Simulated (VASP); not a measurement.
```
CELL_PARAMETERS angstrom
      1.78400    -3.06549     0.00000
      1.78400     3.06549     0.00000
      0.00000     0.00000     5.83123
ATOMIC_POSITIONS crystal
  Gd 0.33333 0.66667 0.25000
  Gd 0.69204 0.35870 0.75000
```

Calculation: PBE GGA, VASP's PBE PAW potentials (set 64) (plane waves; VASP). Numerical set-up: 400 eV cut-off, 11×11×6 Γ-centred mesh, first-order Methfessel-Paxton smearing of 0.10 eV, potentials Gd_3.

The 4f electrons are frozen in the core of the lanthanide potential, so 4f levels, which can set the real gap, and their magnetism are missing.

### Question
Estimate the energy per atom (σ→0), pressure, largest force, band gap (on the k-mesh) with the smallest direct gap where there is one.

### Answer

| Item | Result |
|---|---|
| band gap (on the k-mesh) | none (metal, semimetal or under 0.01 eV) |
| energy per atom (σ→0) | -4.572 eV/atom |
| pressure | 1.11 GPa |
| largest force | 0.067 eV/Å |

Only differences to runs with the same potentials and settings are physical.

The compound is Gd in the hcp structure. The cell was not relaxed at this level, atoms are displaced from their ideal sites.
